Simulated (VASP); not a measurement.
These are PBEsol GGA, VASP's PBE PAW potentials (set 64) (plane waves; VASP 6.6.1) values and carry that method's errors.

VASP ran on this input.

### INCAR
```
! general
SYSTEM  = SnP
PREC    = Accurate
ENCUT   = 400
LREAL   = .FALSE.   ! projection in real space or not
LASPH   = .TRUE.

! electronic loop
EDIFF   = 1E-7
NELM    = 100   ! most electronic steps
ALGO    = Normal
LMAXMIX = 4

! smearing
ISMEAR  = -5   ! tetrahedra, Bloechl

! functional
GGA     = PS   ! PBEsol

! ions
ISIF    = 2   ! forces and stress, cell fixed

! output
LWAVE   = .FALSE.
LCHARG  = .TRUE.
LORBIT  = 11   ! lm-projected
NEDOS   = 601
```

### KPOINTS
```
Automatic mesh
0
Gamma
13 13 13
0 0 0
```

POSCAR:
```
SnP
3.9022920
  0.0000000000   0.7071067160   0.7071067160
  0.7071067160   0.0000000000   0.7071067160
  0.7071067160   0.7071067160   0.0000000000
Sn P
1 1
Cart
  0.7071067160   0.7071067160   0.7071067160
  0.0000000000   0.0000000000   0.0000000000
```

POTCAR, in this order: Sn_d P (PBE.64 set). Program: vasp_std.

### Question
What will the output report for the number of irreducible k-points (NKPTS), number of bands (NBANDS), largest plane-wave count, number of space-group operations, FFT grid (NGX, NGY, NGZ)?

### Answer

```json
{
  "number of irreducible k-points (NKPTS)": "84",
  "number of bands (NBANDS)": "13",
  "largest_plane_wave_count": "774",
  "number_of_space_group_operations": "48",
  "FFT grid (NGX, NGY, NGZ)": "28 × 28 × 28"
}
```

The structure comes from a computed database's SnP entry (Fm-3m); how it stands against other phases isn't given here. It was relaxed first. The electron count is odd and the run is not spin-polarised, which forces a metal.
